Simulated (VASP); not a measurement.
# CaBrCl in VASP: notebook, part 2 of 2

VASP 6.6.1.

## 4. Single point, PBE+D3(BJ)

Contents of INCAR:

```
PREC = Accurate
ENCUT = 520
EDIFF = 1E-6
ISMEAR = 0
SIGMA = 0.02
LREAL = False
LASPH = True
NELM = 100
ALGO = Normal
ISIF = 2
LWAVE = False
LCHARG = False
LDIPOL = True
IDIPOL = 3
DIPOL = 0.5 0.5 0.500
GGA = PE
IVDW = 12
NBANDS = 19
```

Contents of KPOINTS:

```
regular mesh
0
Gamma
  6 6 1
```

Contents of POSCAR:

```
CaBrCl
1.0
    4.1385557033      0.0000000000      0.0000000000
   -2.0692778517      3.5840943741      0.0000000000
    0.0000000000      0.0000000000     32.0000000000
Ca Cl Br
1 1 1
Direct
    0.0000000000      0.0000000000      0.5025777637
    0.3333333333      0.6666666667      0.5456114463
    0.6666666667      0.3333333333      0.4518107900
```

Potentials or basis: VASP PAW PBE potentials, release 64 (Ca_sv, Cl, Br).

Started as:

```bash
$ cat potpaw_PBE.64/Ca_sv/POTCAR potpaw_PBE.64/Cl/POTCAR potpaw_PBE.64/Br/POTCAR > POTCAR
$ mpirun -np 1 vasp_std > vasp.out
```

OUTCAR:

```text
PREC = Accurate
   ENCUT = 520
   EDIFF = 1E-6
   ISMEAR = 0
   LREAL = False
   LASPH = True
   NELM = 100
   ISIF = 2
   GGA = PE
   IVDW = 12
 IVDW          = 12

 ion  position               nearest neighbor table
   1  0.000  0.000  0.503-   2 2.76   2 2.76   2 2.76   3 2.89   3 2.89   3 2.89
   2  0.333  0.667  0.546-   1 2.76   1 2.76   1 2.76
   3  0.667  0.333  0.452-   1 2.89   1 2.89   1 2.89

  LATTYP: Found a hexagonal cell.
 ALAT       =     4.1385557033
 C/A-ratio  =     7.7321660729

  Lattice vectors:

 A1 = (   4.1385557033,   0.0000000000,   0.0000000000)
 A2 = (  -2.0692778517,   3.5840943741,   0.0000000000)
 A3 = (   0.0000000000,   0.0000000000,  32.0000000000)

Analysis of symmetry for initial positions (statically):
=====================================================================
 Subroutine PRICEL returns:
 Original cell was already a primitive cell.

 Routine SETGRP: Setting up the symmetry group for a
 hexagonal supercell.

 Subroutine GETGRP returns: Found  6 space group operations
 (whereof  6 operations were pure point group operations)
 out of a pool of 24 trial point group operations.

The static configuration has the point symmetry C_3v.

Analysis of symmetry for dynamics (positions and initial velocities):
=====================================================================
 Subroutine PRICEL returns:
 Original cell was already a primitive cell.

 Routine SETGRP: Setting up the symmetry group for a
 hexagonal supercell.

 Subroutine GETGRP returns: Found  6 space group operations
 (whereof  6 operations were pure point group operations)
 out of a pool of 24 trial point group operations.

The dynamic configuration has the point symmetry C_3v.

 Subroutine INISYM returns: Found  6 space group operations
 (whereof  6 operations are pure point group operations),
 and found     1 'primitive' translations

----------------------------------------------------------------------------------------

                                     Primitive cell

  volume of cell :     474.6552

  direct lattice vectors                    reciprocal lattice vectors
     4.138555703  0.000000000  0.000000000     0.241630190  0.139505255  0.000000000
    -2.069277852  3.584094374  0.000000000     0.000000000  0.279010510  0.000000000
     0.000000000  0.000000000 32.000000000     0.000000000  0.000000000  0.031250000

  length of vectors
     4.138555703  4.138555703 32.000000000     0.279010510  0.279010510  0.031250000

  position of ions in fractional coordinates (direct lattice)
     0.000000000  0.000000000  0.502577764
     0.333333333  0.666666667  0.545611446
     0.666666667  0.333333333  0.451810790

  ion indices of the primitive-cell ions
   primitive index   ion index
                 1           1
                 2           2
                 3           3

----------------------------------------------------------------------------------------

 KPOINTS: regular mesh

Automatic generation of k-mesh.
 Grid dimensions read from file:
 generate k-points for:    6    6    1

 Generating k-lattice:

  Cartesian coordinates                     Fractional coordinates (reciprocal lattice)
     0.040271698  0.023250876  0.000000000     0.166666667  0.000000000  0.000000000
     0.000000000  0.046501752  0.000000000     0.000000000  0.166666667  0.000000000
     0.000000000  0.000000000  0.031250000     0.000000000  0.000000000  1.000000000

  Length of vectors
     0.046501752  0.046501752  0.031250000

  Shift w.r.t. Gamma in fractional coordinates (k-lattice)
     0.000000000  0.000000000  0.000000000

 Subroutine IBZKPT returns following result:
 ===========================================

 Found      7 irreducible k-points:

 Following reciprocal coordinates:
            Coordinates               Weight
  0.000000  0.000000  0.000000      1.000000
  0.166667  0.000000  0.000000      6.000000
  0.333333  0.000000  0.000000      6.000000
  0.500000  0.000000  0.000000      3.000000
  0.166667  0.166667  0.000000      6.000000
  0.333333  0.166667  0.000000     12.000000
  0.333333  0.333333  0.000000      2.000000
   k-points           NKPTS =      7   k-points in BZ     NKDIM =      7   number of bands    NBANDS=     19
   number of dos      NEDOS =    301   number of ions     NIONS =      3
   total plane-waves  NPLWV = 245760
   dimension x,y,z NGX =    32 NGY =   32 NGZ =  240
   dimension x,y,z NGXF=    64 NGYF=   64 NGZF=  480
   ions per type =               1   1   1
   NGX,Y,Z   is equivalent  to a cutoff of  12.85, 12.85, 12.47 a.u.
   NGXF,Y,Z  is equivalent  to a cutoff of  25.71, 25.71, 24.94 a.u.
 SYSTEM =  unknown system
   PREC   = accura    normal or accurate (medium, high low for compatibility)
   ISTART =      0    job   : 0-new  1-cont  2-samecut
   ICHARG =      2    charge: 1-file 2-atom 10-const
   ISPIN  =      1    spin polarized calculation?
   LNONCOLLINEAR =      F non collinear calculations
   LSORBIT =      F    spin-orbit coupling
   LASPH  =      T    aspherical Exc in radial PAW
   ENCUT  =  520.0 eV  38.22 Ry    6.18 a.u.   7.69  7.69 59.50*2*pi/ulx,y,z
   NELM   =    100;   NELMIN=  2; NELMDL= -5     # of ELM steps
   EDIFF  = 0.1E-05   stopping-criterion for ELM
[... 8 lines left out ...]
   TEBEG  =    0.0;   TEEND  =   0.0 temperature during run
   PSTRESS=    0.0 pullay stress
   NELECT =      24.0000    total number of electrons
   NUPDOWN=      -1.0000    fix difference up-down
   EMIN   =  10.00;   EMAX   =-10.00  energy-range for DOS
   EFERMI =   0.00;   METHOD = LEGACY
   ISMEAR =     0;   SIGMA  =   0.02  broadening in eV -4-tet -1-fermi 0-gaus
   EFERMI_NEDOS =   21; number of points for ismear=-14 and -15
   IALGO  =     38    algorithm
   IMIX   =      4    mixing-type and parameters
     AMIX     =   0.40;   BMIX     =  1.00
     AMIX_MAG =   1.60;   BMIX_MAG =  1.00
  volume/ion in A,a.u.               =     158.22      1067.71
  Fermi-wavevector in a.u.,A,eV,Ry     =   0.605368  1.143979  4.986126  0.366470
  Thomas-Fermi vector in A             =   1.659065
   LORBIT       =      0    0 simple, 1 ext, 2 COOP (PROOUT), +10 PAW based schemes
   GGA     = PE    functional components
   LHFCALC =     F    Hartree Fock is set to
   AEXX    =    0.0000 exact exchange contribution
   IVDW    =    12    specifies the selected vdW correction
   LEPSILON=     F    determine dielectric tensor
   LRPA    =     F    only Hartree local field effects (RPA)
 non-spin polarized calculation
 Gauss-broadening in eV      SIGMA  =   0.02
  energy-cutoff  :      520.00
  volume of cell :      474.66
 maximum number of plane-waves:     12881
 NGX is ok and might be reduce to    32
   NGX = 15   NGY = 15   NGZ =119

 dipolmoment           0.000000      0.000000      0.000001 electrons x Angstroem

 number of electron      23.9999996 magnetization

 dipolmoment           0.000000      0.000000     -0.022072 electrons x Angstroem

 Free energy of the ion-electron system (eV)
  ---------------------------------------------------
  ext. energy  EPLUGINS =         0.00000000
  ---------------------------------------------------
  free energy    TOTEN  =       -12.07340642 eV

  energy without entropy =      -12.07340642  energy(sigma->0) =      -12.07340642

 E-fermi :  -6.1748     XC(G=0):  -1.8044

 val. band max:       -6.2693707566   @ k =   0.0000   0.0000   0.0000
 cond. band min:      -1.1408765615   @ k =   0.5000   0.0000   0.0000
 fundamental gap:      5.1284941951
 Fermi energy:        -6.1747746105

 k-point     1 :       0.0000    0.0000    0.0000
  band No.  band energies     occupation
      1     -44.8350      2.00000
      2     -25.9046      2.00000
      3     -25.8227      2.00000
      4     -25.8227      2.00000
      5     -19.4243      2.00000
      6     -18.7334      2.00000
[... 11 lines left out ...]
     18       0.9803      0.00000
     19       1.1922      0.00000
[... 111 lines left out ...]
 k-point     7 :       0.3333    0.3333    0.0000
  band No.  band energies     occupation
      1     -44.8287      2.00000
      2     -25.9068      2.00000
      3     -25.8946      2.00000
      4     -25.8620      2.00000
      5     -19.2202      2.00000
      6     -18.6003      2.00000
[... 11 lines left out ...]
     18       3.0490      0.00000
     19       3.3948      0.00000

------------------------ aborting loop because EDIFF is reached ----------------------------------------

 vacuum level on the upper side and lower side of the slab       (xc-potential included)        -0.138         0.127

 Edisp (eV)   -0.48574

 E8    (eV) :    -0.2194

  FORCE on cell =-STRESS in cart. coord.  units (eV):
  Direction    XX          YY          ZZ          XY          YZ          ZX
  --------------------------------------------------------------------------------------
  -------------------------------------------------------------------------------------
  Total       0.06085     0.06085     0.02999    -0.00000     0.00000     0.00000
  in kB       0.20541     0.20541     0.10122    -0.00000     0.00000     0.00000
  external pressure =        0.17 kB  Pullay stress =        0.00 kB

 VOLUME and BASIS-vectors are now :
 -----------------------------------------------------------------------------
  energy-cutoff  :      520.00
  volume of cell :      474.66
      direct lattice vectors                 reciprocal lattice vectors
     4.138555703  0.000000000  0.000000000     0.241630190  0.139505255  0.000000000
    -2.069277852  3.584094374  0.000000000     0.000000000  0.279010510  0.000000000
     0.000000000  0.000000000 32.000000000     0.000000000  0.000000000  0.031250000

 POSITION                                       TOTAL-FORCE (eV/Angst)
 -----------------------------------------------------------------------------------
      0.00000      0.00000     16.08249         0.000000     -0.000000     -0.001599
     -0.00000      2.38940     17.45957         0.000000     -0.000000      0.018227
      2.06928      1.19470     14.45795        -0.000000      0.000000     -0.016627
 -----------------------------------------------------------------------------------
    total drift:                               -0.000000      0.000000     -0.000147

  FREE ENERGIE OF THE ION-ELECTRON SYSTEM (eV)
  ---------------------------------------------------
  free  energy   TOTEN  =       -12.5591424666 eV

  energy  without entropy=      -12.5591424666  energy(sigma->0) =      -12.55914247

 vacuum level on the upper side and lower side of the slab         1.215         1.484
```

stdout:

```text
POSCAR found type information on POSCAR CaClBr
 POSCAR found :  3 types and       3 ions
 scaLAPACK will be used
 LDA part: xc-table for (Slater+PW92), standard interpolation
 POSCAR, INCAR and KPOINTS ok, starting setup
 FFT: planning ... GRIDC
 FFT: planning ... GRID_SOFT
 FFT: planning ... GRID
 WAVECAR not read
 entering main loop
```

It took 81 s on 1 thread of Intel Xeon Platinum 8488C (Sapphire Rapids), shared host; peak memory 0.58 GiB.

What came out:

```
Free energy                : -12.5591 eV
Largest force              : 0.018 eV/Å
Band gap on the k mesh     : 5.13 eV, indirect (least direct gap 5.51 eV)
Dispersion energy per atom : -0.162 eV
```

Forces in eV/Å, atoms in the order of the input:
```
Ca   0.000  0.000 -0.002
Cl   0.000  0.000  0.018
Br   0.000  0.000 -0.017
```

Expect the measured gap to be larger: semilocal functionals such as PBE lack the derivative discontinuity.

## 5. Single point, PBE+D3(BJ) (strain along x +0.050, atoms relaxed)

Contents of INCAR:

```
ALGO = Fast
DIPOL = 0.5 0.5 0.500
EDIFF = 1E-7
ENCUT = 520
GGA = PE
IDIPOL = 3
ISIF = 2
ISMEAR = 0
IVDW = 12
LASPH = T
LCHARG = T
LDIPOL = T
LELF = T
LREAL = F
LVACPOTAV = T
LVHAR = T
LWAVE = F
NBANDS = 19
NELM = 100
PREC = Accurate
SIGMA = 0.02
```

Contents of KPOINTS:

```
k-points
0
Gamma
  6 6 1
```

Contents of POSCAR:

```
CaBrCl
1.0
    4.3454834885      0.0000000000      0.0000000000
   -2.1727417443      3.5840943741      0.0000000000
    0.0000000000      0.0000000000     32.0000000000
Ca Cl Br
1 1 1
Direct
    0.0001020292      0.0002040583      0.5026033476
    0.3368857702      0.6737715404      0.5440403826
    0.6630122006      0.3260244013      0.4533562698
```

Potentials or basis: VASP PAW PBE potentials, release 64 (Ca_sv, Cl, Br).

Started as:

```bash
$ cat potpaw_PBE.64/Ca_sv/POTCAR potpaw_PBE.64/Cl/POTCAR potpaw_PBE.64/Br/POTCAR > POTCAR
$ mpirun -np 1 vasp_std > vasp.out
```

OUTCAR:

```text
EDIFF = 1E-7
   ENCUT = 520
   GGA = PE
   ISIF = 2
   ISMEAR = 0
   IVDW = 12
   LASPH = T
   LREAL = F
   NELM = 100
   PREC = Accurate
 IVDW          = 12

 ion  position               nearest neighbor table
   1  0.000  0.000  0.503-   2 2.75   2 2.80   2 2.80   3 2.88   3 2.93   3 2.93
   2  0.337  0.674  0.544-   1 2.75   1 2.80   1 2.80
   3  0.663  0.326  0.453-   1 2.88   1 2.93   1 2.93

  Warning from LATTYP: Monoclinic adjustment (A1->A3, A2->A1, A3->A2)!
  LATTYP: Found a base centered orthorhombic cell.
 ALAT       =     4.3454834885
 B/A-ratio  =     1.6495721977
 C/A-ratio  =     7.3639676884

  Lattice vectors:

 A1 = (   2.1727417443,  -3.5840943741,   0.0000000000)
 A2 = (   2.1727417442,   3.5840943741,   0.0000000000)
 A3 = (   0.0000000000,   0.0000000000,  32.0000000000)

Analysis of symmetry for initial positions (statically):
=====================================================================
 Subroutine PRICEL returns:
 Original cell was already a primitive cell.

 Routine SETGRP: Setting up the symmetry group for a
 base centered orthorhombic supercell.

 Subroutine GETGRP returns: Found  2 space group operations
[... 165 lines left out ...]
 fundamental gap:      5.1969209282
 Fermi energy:        -6.1294426486

 k-point     1 :       0.0000    0.0000    0.0000
  band No.  band energies     occupation
      1     -44.9883      2.00000
      2     -26.0491      2.00000
      3     -25.9686      2.00000
      4     -25.9641      2.00000
      5     -19.3844      2.00000
      6     -18.7066      2.00000
[... 263 lines left out ...]
      6     -18.6108      2.00000
[... 11 lines left out ...]
     18       1.3022      0.00000
     19       2.0216      0.00000

------------------------ aborting loop because EDIFF is reached ----------------------------------------

 vacuum level on the upper side and lower side of the slab       (xc-potential included)        -0.217        -0.019

 Edisp (eV)   -0.46486

 E8    (eV) :    -0.2101

  FORCE on cell =-STRESS in cart. coord.  units (eV):
  Direction    XX          YY          ZZ          XY          YZ          ZX
  --------------------------------------------------------------------------------------
  -------------------------------------------------------------------------------------
  Total      -1.01182    -0.18377     0.02516     0.00000     0.00705    -0.00000
  in kB      -3.25271    -0.59075     0.08087     0.00000     0.02267    -0.00000
  external pressure =       -1.25 kB  Pullay stress =        0.00 kB

 VOLUME and BASIS-vectors are now :
 -----------------------------------------------------------------------------
  energy-cutoff  :      520.00
  volume of cell :      498.39
      direct lattice vectors                 reciprocal lattice vectors
     4.345483489  0.000000000  0.000000000     0.230123990  0.139505255  0.000000000
    -2.172741744  3.584094374  0.000000000     0.000000000  0.279010510  0.000000000
     0.000000000  0.000000000 32.000000000     0.000000000  0.000000000  0.031250000

 POSITION                                       TOTAL-FORCE (eV/Angst)
 -----------------------------------------------------------------------------------
      0.00000      0.00073     16.08331         0.000000     -0.000435     -0.001760
     -0.00000      2.41486     17.40929        -0.000000      0.002676      0.017306
      2.17274      1.16850     14.50740         0.000000     -0.002242     -0.015546
 -----------------------------------------------------------------------------------
    total drift:                                0.000000     -0.000260      0.000009

  FREE ENERGIE OF THE ION-ELECTRON SYSTEM (eV)
  ---------------------------------------------------
  free  energy   TOTEN  =       -12.5351540614 eV

  energy  without entropy=      -12.5351540614  energy(sigma->0) =      -12.53515406

 vacuum level on the upper side and lower side of the slab         1.140         1.450
```

OSZICAR:

```text
N       E                     dE             d eps       ncg     rms          rms(c)
DAV:   1     0.166594044636E+03    0.16659E+03   -0.92490E+03   646   0.862E+02
DAV:   2     0.156119824667E+02   -0.15098E+03   -0.14704E+03   678   0.188E+02
DAV:   3    -0.109515931259E+02   -0.26564E+02   -0.26491E+02   694   0.693E+01
[... 18 lines left out ...]
RMM:  22    -0.120702891200E+02   -0.10613E-05   -0.31213E-07   618   0.273E-03    0.131E-04
RMM:  23    -0.120702895611E+02   -0.44112E-06   -0.19156E-07   572   0.212E-03    0.149E-04
RMM:  24    -0.120702898836E+02   -0.32248E-06   -0.95944E-08   528   0.171E-03    0.119E-04
RMM:  25    -0.120702903265E+02   -0.44284E-06   -0.14814E-07   545   0.152E-03    0.205E-04
RMM:  26    -0.120702903256E+02    0.82150E-09   -0.71502E-08   446   0.120E-03
   1 F= -.12535154E+02 E0= -.12535154E+02  d E =-.153485E-31
```

Wall time 3.2 min (1 thread of Intel Xeon Platinum 8488C (Sapphire Rapids), shared host); peak memory 0.61 GiB.

Results:

```yaml
Free_energy: -12.5352 eV
Largest_force: 0.018 eV/Å
Band_gap_on_the_k_mesh: 5.20 eV, indirect (least direct gap 5.35 eV)
Dispersion_energy_per_atom: -0.155 eV
Ionisation_potential_of_the_upper_face: 7.43 eV
```

Forces on the atoms (eV/Å):
```
Ca   0.000  0.000 -0.002
Cl   0.000  0.003  0.017
Br   0.000 -0.002 -0.016
```

## 6. The runs side by side

| task | cell | gap on the mesh (eV) | largest force (eV/Å) |
| --- | --- | --- | --- |
| relaxation of the atoms | atoms relaxed from: biaxial strain +0.040, atoms relaxed | 5.37 | 0.01 |
| single point | as given | 5.13 | 0.02 |
| single point | strain along x +0.050, atoms relaxed | 5.20 | 0.02 |

Alike in all rows: level PBE+D3(BJ); potentials or basis VASP PAW PBE potentials, release 64 (Ca_sv, Cl, Br); no spin polarisation; k mesh 6 × 6 × 1; cutoff (eV) 520; smearing gaussian 0.02 eV.

Total energies depend on the potentials used, so only differences within one code and one set of settings carry meaning.
